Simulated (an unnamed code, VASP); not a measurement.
# Ga13O20 (amorphous Ga2O3): VASP beside the unnamed code, part 2 of 2

Aim: how closely do two programs agree when they are given the same cell, functional and k mesh? Of the first pair: The structure shown is the start of the unnamed-code relaxation below; VASP solves that cell, so the two are compared at the walk's first step.

VASP 6.6.1 and the unnamed code.

So far: The structure; the unnamed code: relaxation, RPBE.

## Step 3: VASP: single point, RPBE, start cell, pair 1

Level of this step: RPBE, spin-polarised from a ferromagnetic start; plane waves and PAW (Ga_d, O) (VASP).

The same cell, functional, mesh and smearing now go to VASP, with its own data sets.

Lines of VASP's logs that name or quote its potential files are left out.

File INCAR:

```
SYSTEM = Ga13O20
PREC = Accurate
ENCUT = 520
EDIFF = 1E-06
NELM = 200
ISMEAR = -1
SIGMA = 0.025
LREAL = Auto
ALGO = Normal
GGA = RP
NBANDS = 504
ISPIN = 2
MAGMOM = 0 0 0 0 -0 0 0 0 0 -0 0 0 0 -0 -0 -0 -0 0 0 -0 0 0 -0 -0 0 -0 0 -0 0 -0 -0 0 -0 0 0 0 -0 0 -0 0.05 0 0.1 0.02 0 -0 0.06 0 -0 0.3 -0 0 -0 0 0.09 0 0 0.06 0 0.01 0.02 0.17 0.15 0.62 0 0 0.01 0.01 0.02 0 0.01 0 -0 0 0.01 0 0 0 0.45 0 -0 0 0.01 0 0.03 0.01 -0 0 0.01 0 0 0 0 0 0 0 0 0.04 0.03 0.38
LORBIT = 11
LWAVE = .FALSE.
LCHARG = .FALSE.
ISIF = 2
LASPH = .TRUE.
GGA_COMPAT = .FALSE.
NCORE = 2
```

File POSCAR:

```
Ga13O20
1.0
   10.0557800000      0.0000000000      0.0000000000
    0.0000000000     10.0557800000      0.0000000000
    0.0000000000      0.0000000000     10.0557800000
Ga O
39 60
Direct
    0.5582461032      0.0728138444      0.0281927409
    0.7940806183      0.8773163295      0.6289119293
[... 1 atom line left out ...]
    0.5398785574      0.4583234717      0.0633168188
[... 3 atom lines left out ...]
    0.2939006223      0.7272931588      0.4125786364
    0.9927922051      0.5209740070      0.0103522551
    0.1781264109      0.8154514120      0.1343108143
[... 6 atom lines left out ...]
    0.0246922665      0.5481623504      0.3210094095
    0.5754004165      0.6801958675      0.4111665132
[... 3 atom lines left out ...]
    0.2531777744      0.6072527442      0.9145088695
    0.0956166503      0.2415725085      0.1449912389
[... 1 atom line left out ...]
    0.0096064154      0.8286080244      0.4032208342
    0.3007623476      0.4525059220      0.5140426700
[... 4 atom lines left out ...]
    0.4605609908      0.7826046314      0.1233917210
[... 1 atom line left out ...]
    0.0688956998      0.2889283576      0.4376189614
    0.4108482882      0.2339152209      0.2742999549
    0.1852665830      0.3297009282      0.8595554000
[... 4 atom lines left out ...]
    0.1319639053      0.4272667063      0.1063865757
    0.0797750150      0.9345968189      0.2561014660
    0.1706182912      0.1776291844      0.9800035403
[... 1 atom line left out ...]
    0.9771295713      0.2158062328      0.2911758213
    0.6973700698      0.5597875053      0.3340168540
    0.9369536724      0.2512982583      0.0278148488
[... 2 atom lines left out ...]
    0.1848091346      0.4252280778      0.3563025444
    0.5160415204      0.0997336855      0.2047578607
[... 3 atom lines left out ...]
    0.3293329806      0.6485225413      0.0821119794
    0.9070902506      0.4290567216      0.4144084298
[... 3 atom lines left out ...]
    0.3327936769      0.7289638397      0.8003058937
    0.4649166947      0.7654105400      0.5461237219
    0.3383327798      0.4346356026      0.9162889403
    0.4088792714      0.5825405886      0.3664360199
    0.2858057754      0.9050217885      0.0147875152
[... 1 atom line left out ...]
    0.9923148677      0.6572240045      0.4787395906
    0.2430542434      0.1629510590      0.2475889488
[... 2 atom lines left out ...]
    0.1587644121      0.6679143736      0.2723806607
[... 6 atom lines left out ...]
    0.0776071076      0.6993689202      0.0053899349
    0.1904079047      0.8671927986      0.4921647053
    0.1128704089      0.4011523721      0.5914906651
[... 1 atom line left out ...]
    0.5887459750      0.8098824756      0.2734944480
[... 1 atom line left out ...]
    0.2464154944      0.6241087216      0.5700303706
    0.5893625358      0.6314875624      0.0897692670
    0.1040595558      0.5034716352      0.8416850806
    0.6789726903      0.3459105112      0.1342014245
    0.3327737878      0.8506848797      0.2646139832
[... 1 atom line left out ...]
    0.4111665132      0.2982066036      0.4556682823
[... 2 atom lines left out ...]
    0.5940464091      0.3955038794      0.8959523776
[... 2 atom lines left out ...]
    0.8993036841      0.5297152483      0.1787230826
[... 4 atom lines left out ...]
    0.4129167504      0.3861659662      0.1749342169
```

File KPOINTS:

```
Automatic mesh
0
Gamma
1 1 1
0 0 0
```

Potentials, in the order of the species: Ga_d and O (PBE family, release 64).

Started as:

```console
$ mpirun -np 8 vasp_gam
```

Numbers of over 12 decimals in the logs are rounded to 6 here.

Log:

```text
[banner, memory and clock lines left out]
running    8 mpi-ranks, on    1 nodes
[...]
|                                                                             |
|               ----> ADVICE to this user running VASP <----                  |
|                                                                             |
|     You enforced a specific xc type in the INCAR file but a different       |
|     [... a line on the potential file left out ...]
|     I HOPE YOU KNOW WHAT YOU ARE DOING!                                     |
|                                                                             |

 LDA part: xc-table for (Slater+PW92), standard interpolation
 POSCAR, INCAR and KPOINTS ok, starting setup
[...]
entering main loop
       N       E                     dE             d eps       ncg     rms          rms(c)
DAV:   1     0.258532262714E+05    0.25853E+05   -0.29665E+05  2056   0.370E+03
DAV:   2     0.623300737896E+04   -0.19620E+05   -0.18612E+05  2016   0.108E+03
DAV:   3     0.349841908621E+03   -0.58832E+04   -0.55574E+04  2536   0.399E+02
DAV:   4    -0.521971609045E+03   -0.87181E+03   -0.84332E+03  2320   0.160E+02
[...]
DAV:  30    -0.526306901203E+03   -0.10795E-05   -0.38889E-05  2528   0.171E-02    0.153E-02
DAV:  31    -0.526306904316E+03   -0.31129E-05   -0.14203E-05  2472   0.114E-02    0.111E-02
DAV:  32    -0.526306905172E+03   -0.85602E-06   -0.38132E-06  1760   0.110E-02
   1 F= -.52630691E+03 E0= -.52629584E+03  d E =-.221362E-01  mag=    -0.9594
```

Hardware: 8 MPI ranks of Intel Xeon Platinum 8488C (Sapphire Rapids), shared host.

From OUTCAR (step 3):

```text
  Total      110.3550017     92.5093156     78.2474812     -3.2305506      3.2624171     -8.4788896
  in kB      173.8822752    145.7634908    123.2916484     -5.0902586      5.1404694    -13.3598712
  external PRESSURE =     147.6458048 kB  Pullay stress =       0.0000000 kB

 POSITION                                       TOTAL-FORCE (eV/Angst)
 -----------------------------------------------------------------------------------
      5.61360      0.73220      0.28350         0.037203      0.023300      0.186239
      7.98510      8.82210      6.32420        -0.000254     -0.010642     -0.059356
[...]
8.29240      5.01340      9.42920        -0.018923      0.043283     -0.114820
      7.29620      7.41990      5.26880         0.065230      0.031193      0.048777
      9.04320      5.32670      1.79720        -0.207208      0.081251      0.029755
      6.67630      4.85600      5.91520        -0.029766     -0.021012      0.092389
      7.81120      3.02980      7.71340         0.062044      0.018535     -0.036368
      4.29670      4.59950      6.60800        -0.054849     -0.012364      0.222575
      5.52300      8.95440      0.00210         0.014729      0.063306     -0.061521
      4.15220      3.88320      1.75910        -0.216248      0.455002     -0.025764
 -----------------------------------------------------------------------------------
    total drift:                               -0.000532     -0.012189     -0.022880

  FREE ENERGIE OF THE ION-ELECTRON SYSTEM (eV)
  ---------------------------------------------------
  free  energy   TOTEN  =      -526.3069051722 eV

  energy  without entropy=     -526.2847689766  energy(sigma->0) =     -526.29583707

 magnetization (x)
# of ion       s       p       d       tot
------------------------------------------
    1        0.000  -0.000  -0.000  -0.000
    2       -0.000  -0.000  -0.000  -0.000
    3        0.001   0.000  -0.003  -0.001
    4        0.003   0.005  -0.005   0.004
    5        0.000   0.000   0.000   0.000
    6        0.001  -0.000  -0.001  -0.001
    7        0.001   0.001  -0.000   0.002
    8        0.001  -0.002  -0.004  -0.006
    9        0.002   0.002  -0.002   0.001
   10       -0.003  -0.004   0.001  -0.006
   11        0.000  -0.001  -0.001  -0.001
   12       -0.000  -0.000  -0.000  -0.000
   13        0.000   0.000  -0.001  -0.000
[...]
--------------------------------------------------
tot          0.003  -0.802  -0.021  -0.820

[... 3 further parts left out ...]
[key lines of the parts left out:]
E-fermi :   4.5564
```

The run ends at a pressure of 14.76 GPa, with forces up to 1.8 eV/Å.

## Step 4: Side by side

Known differences besides the potentials themselves: VASP starts from the moments at which the unnamed code ended; the cutoff is 420 eV in the unnamed code and 520 eV in VASP (PREC = Accurate, projectors in real space); the unnamed code makes its cores anew for this functional, VASP keeps those of its PBE data sets. Total energies have different zeros and are not compared.

Forces on 9 of the 99 atoms, those with the largest forces and the largest differences (eV/Å; atoms numbered as in POSCAR):

| atom | unnamed code x, y, z | VASP x, y, z |
| --- | --- | --- |
| Ga8 | -0.143, -0.787, -1.174 | -0.130, -0.771, -1.175 |
| Ga10 | 0.076, -0.881, 0.447 | 0.095, -0.847, 0.375 |
| Ga14 | -0.005, 0.039, -0.045 | -0.026, -0.006, -0.107 |
| Ga17 | 1.548, -0.286, -0.762 | 1.536, -0.287, -0.842 |
| Ga22 | -0.030, 0.093, 1.249 | -0.002, 0.123, 1.246 |
| Ga26 | 0.347, 0.163, -1.241 | 0.394, 0.178, -1.232 |
| O49 | -1.325, -0.650, 0.483 | -1.320, -0.658, 0.420 |
| O62 | 1.119, -0.010, 1.036 | 1.123, -0.082, 1.018 |
| O69 | -0.398, 1.149, -0.018 | -0.379, 1.141, -0.047 |

The forces differ by 24 meV/Å r.m.s., which is 8.4 % of the r.m.s. force of 0.281 eV/Å (both taken over all components). Moments aren't recorded for both runs of this pair, so they may hold unlike magnetic states.

## Step 5: unnamed code: relaxation, RPBE

This run makes the geometry at which the two programs are then compared.

The structure compared here is the end of the unnamed-code relaxation.

This is the run of step 2 again, met here at its other cell.

## Step 6: VASP: single point, RPBE, relaxed atoms in a fixed cell, pair 2

The same cell, functional, mesh and smearing now go to VASP, with its own data sets.

INCAR is that of step 3.

File POSCAR:

```
Ga13O20
1.0
   10.0557800000      0.0000000000      0.0000000000
    0.0000000000     10.0557800000      0.0000000000
    0.0000000000      0.0000000000     10.0557800000
Ga O
39 60
Direct
    0.5506500000      0.0705500000      0.0347600000
    0.7971400000      0.8776200000      0.6287200000
[... 1 atom line left out ...]
    0.5323600000      0.4580300000      0.0655700000
[... 2 atom lines left out ...]
    0.4514500000      0.3210500000      0.8097300000
    0.2970800000      0.7252400000      0.4024900000
    0.9935600000      0.5198100000      0.0096000000
    0.1835100000      0.8113400000      0.1347800000
[... 6 atom lines left out ...]
    0.0377100000      0.5454700000      0.3203800000
    0.5846400000      0.6810300000      0.4209300000
[... 3 atom lines left out ...]
    0.2579900000      0.6142900000      0.9215200000
    0.0847400000      0.2249100000      0.1413300000
[... 1 atom line left out ...]
    0.0204000000      0.8214000000      0.3915100000
    0.3153400000      0.4612600000      0.4999200000
[... 4 atom lines left out ...]
    0.4737400000      0.7722400000      0.1376500000
[... 1 atom line left out ...]
    0.0699900000      0.2844300000      0.4329900000
    0.4021800000      0.2507600000      0.2652100000
    0.1817000000      0.3364000000      0.8870200000
[... 4 atom lines left out ...]
    0.1207100000      0.3980800000      0.0686800000
[... 1 atom line left out ...]
    0.1672200000      0.1591000000      0.9797600000
[... 1 atom line left out ...]
    0.9715800000      0.2104600000      0.2915800000
    0.7058600000      0.5596800000      0.3377100000
[... 3 atom lines left out ...]
    0.1796400000      0.4215100000      0.3568000000
    0.5111900000      0.1101700000      0.2092300000
[... 3 atom lines left out ...]
    0.3217200000      0.6846000000      0.0779500000
    0.9132100000      0.4259100000      0.4150900000
[... 3 atom lines left out ...]
    0.3298500000      0.7355600000      0.7984000000
    0.4682500000      0.7675600000      0.5517500000
    0.3501000000      0.4416400000      0.9328000000
    0.4243900000      0.5815900000      0.3799900000
    0.2625200000      0.9267400000      0.0001500000
[... 1 atom line left out ...]
    0.9941700000      0.6538400000      0.4807000000
    0.2399400000      0.1678600000      0.2473600000
[... 2 atom lines left out ...]
    0.1479800000      0.6889900000      0.2839600000
[... 4 atom lines left out ...]
    0.4347600000      0.1659500000      0.9341400000
[... 1 atom line left out ...]
    0.0732400000      0.6945300000      0.0055400000
    0.1960000000      0.8691000000      0.4898700000
    0.1321000000      0.3980700000      0.5826400000
[... 1 atom line left out ...]
    0.5922000000      0.8128200000      0.2843100000
[... 1 atom line left out ...]
    0.2495700000      0.6268400000      0.5650100000
    0.5921900000      0.6270900000      0.0979800000
    0.1232800000      0.5120300000      0.8300400000
    0.6787700000      0.3477500000      0.1374100000
    0.3387500000      0.8581200000      0.2630800000
[... 1 atom line left out ...]
    0.4152900000      0.3011200000      0.4539600000
[... 2 atom lines left out ...]
    0.5974000000      0.3947400000      0.8997800000
[... 2 atom lines left out ...]
    0.9080600000      0.5271600000      0.1803400000
[... 4 atom lines left out ...]
    0.4002000000      0.4129800000      0.1843600000
```

KPOINTS is that of step 3.

Started as:

```console
$ mpirun -np 8 vasp_gam
```

Log:

```text
[banner, memory and clock lines left out]
running    8 mpi-ranks, on    1 nodes
[...]
[... a notice as in an earlier step ...]

 LDA part: xc-table for (Slater+PW92), standard interpolation
 POSCAR, INCAR and KPOINTS ok, starting setup
[...]
entering main loop
       N       E                     dE             d eps       ncg     rms          rms(c)
DAV:   1     0.259996521078E+05    0.26000E+05   -0.29452E+05  2040   0.370E+03
DAV:   2     0.620784616456E+04   -0.19792E+05   -0.18789E+05  2016   0.108E+03
DAV:   3     0.347600162818E+03   -0.58602E+04   -0.55230E+04  2512   0.399E+02
DAV:   4    -0.527332654262E+03   -0.87493E+03   -0.84771E+03  2304   0.160E+02
[...]
DAV:  28    -0.528298766366E+03    0.79215E-05   -0.59783E-05  2712   0.535E-02    0.185E-02
DAV:  29    -0.528298769243E+03   -0.28772E-05   -0.25826E-05  2512   0.263E-02    0.200E-02
DAV:  30    -0.528298769948E+03   -0.70501E-06   -0.59439E-06  2240   0.189E-02
   1 F= -.52829877E+03 E0= -.52828969E+03  d E =-.181659E-01  mag=     2.9985
```

From OUTCAR (step 6):

```text
  Total      107.9156186     94.9240260     78.7601592      2.5844361      0.8926474     -7.4946433
  in kB      170.0386299    149.5682602    124.0994559      4.0721999      1.4065114    -11.8090309
  external PRESSURE =     147.9021154 kB  Pullay stress =       0.0000000 kB

 POSITION                                       TOTAL-FORCE (eV/Angst)
 -----------------------------------------------------------------------------------
      5.53722      0.70944      0.34954         0.011967      0.027089     -0.017504
      8.01586      8.82515      6.32227         0.011904     -0.064603     -0.026228
      9.28008      3.38759      6.82164         0.009576     -0.004296      0.002280
[...]
8.36038      4.87263      9.39099         0.036087      0.031266      0.014314
      7.35510      7.38718      5.32665         0.004779      0.003073      0.020356
      9.13125      5.30100      1.81346         0.017547     -0.009756     -0.002733
      6.67523      4.86780      5.94307        -0.031564     -0.026300     -0.010354
      7.71037      2.95600      7.66723         0.001753     -0.006544     -0.025365
      4.24515      4.60947      6.68880         0.010429      0.004627      0.013530
      5.36627      8.93808      0.03610        -0.005066      0.020672      0.004849
      4.02432      4.15284      1.85388         0.010451     -0.042440     -0.005992
 -----------------------------------------------------------------------------------
    total drift:                               -0.002923     -0.023755      0.006445

  FREE ENERGIE OF THE ION-ELECTRON SYSTEM (eV)
  ---------------------------------------------------
  free  energy   TOTEN  =      -528.2987699481 eV

  energy  without entropy=     -528.2806040553  energy(sigma->0) =     -528.28968700

 magnetization (x)
# of ion       s       p       d       tot
------------------------------------------
    1       -0.000   0.000   0.001   0.001
    2       -0.000  -0.000   0.000   0.000
    3       -0.001  -0.002   0.002  -0.001
    4       -0.004  -0.006   0.003  -0.007
    5       -0.000  -0.000   0.000  -0.000
    6       -0.002  -0.001   0.004   0.001
    7       -0.001  -0.002   0.001  -0.001
    8       -0.001  -0.001   0.002  -0.000
    9       -0.001  -0.001   0.001  -0.001
   10       -0.004  -0.007  -0.000  -0.011
   11       -0.000   0.001   0.001   0.001
   12       -0.000   0.000   0.000   0.000
   13       -0.001  -0.001   0.001  -0.001
[...]
--------------------------------------------------
tot         -0.012   2.515   0.044   2.546

[... 2 parts as in an earlier step ...]

[... 1 further part left out ...]
[key lines of the parts left out:]
E-fermi :   4.5575
```

The run ends at a pressure of 14.79 GPa, with forces up to 0.081 eV/Å.

## Step 7: Side by side

What differs besides the data sets and the points named for the pairs above, as far as they apply: site moments are counted in spheres of each program's own size. Total energies have different zeros and are not compared.

Compared:

| quantity | unnamed code | VASP | difference |
| --- | --- | --- | --- |
| total moment (μB) | 3.00 | 3.00 | 0.00 |
| moment on O63 (μB) | 0.62 | 0.59 | +0.03 |
| moment on O78 (μB) | 0.45 | 0.43 | +0.03 |
| moment on O99 (μB) | 0.38 | 0.38 | 0.00 |
| moment on O49 (μB) | 0.30 | 0.29 | +0.01 |
| moment on O61 (μB) | 0.17 | 0.16 | +0.01 |
| moment on O62 (μB) | 0.15 | 0.14 | +0.01 |
| moment on O42 (μB) | 0.10 | 0.10 | 0.00 |
| moment on O54 (μB) | 0.09 | 0.09 | 0.00 |

Forces on 7 of the 99 atoms, those with the largest forces and the largest differences (eV/Å; atoms numbered as in POSCAR):

| atom | unnamed code x, y, z | VASP x, y, z |
| --- | --- | --- |
| Ga2 | 0.000, -0.003, -0.005 | 0.012, -0.065, -0.026 |
| Ga4 | -0.002, 0.008, 0.034 | -0.025, 0.051, 0.051 |
| Ga14 | -0.005, 0.005, -0.018 | -0.029, -0.042, -0.063 |
| Ga17 | -0.006, 0.014, 0.002 | 0.030, 0.039, -0.052 |
| Ga30 | 0.002, 0.015, 0.008 | 0.004, 0.053, 0.031 |
| Ga34 | -0.008, 0.009, -0.022 | -0.020, 0.019, -0.060 |
| O57 | -0.010, 0.024, 0.014 | -0.038, 0.046, -0.028 |

The forces differ by 21 meV/Å r.m.s., which is 93.4 % of the r.m.s. force of 0.023 eV/Å (both taken over all components).

## Step 8: Summary of results

```json
{
 "r.m.s. force difference (single point, RPBE, start cell, pair 1)": "8.4 % of the r.m.s. force",
 "r.m.s. force difference (single point, RPBE, relaxed atoms in a fixed cell, pair 2)": "21 meV/Å"
}
```

The r.m.s. force difference is 8.4 % of the r.m.s. force (single point, RPBE, start cell, pair 1), beyond the 3 % picked in this series as the mark of a large difference. What causes the difference of the single point, RPBE, start cell, pair 1 pair stays open here. What causes the difference of the single point, RPBE, relaxed atoms in a fixed cell, pair 2 pair stays open here. How closely two codes agree says nothing of how well the functional describes the real material.

[Lines on the potential files, build, host, timing and source positions are cut from VASP's logs without a mark.]

[Logs are printed without paths, hosts, clocks, repeated set-up lines and the standing remarks that a program may print on its own settings, such as how far it seeks lower states.]

[Hosts, paths, dates, database ids (printed as entryN), source tags and the programs' standing remarks are cut or masked in the printed files.]

[VASP runs that did not converge can be left out without a line of their own.]
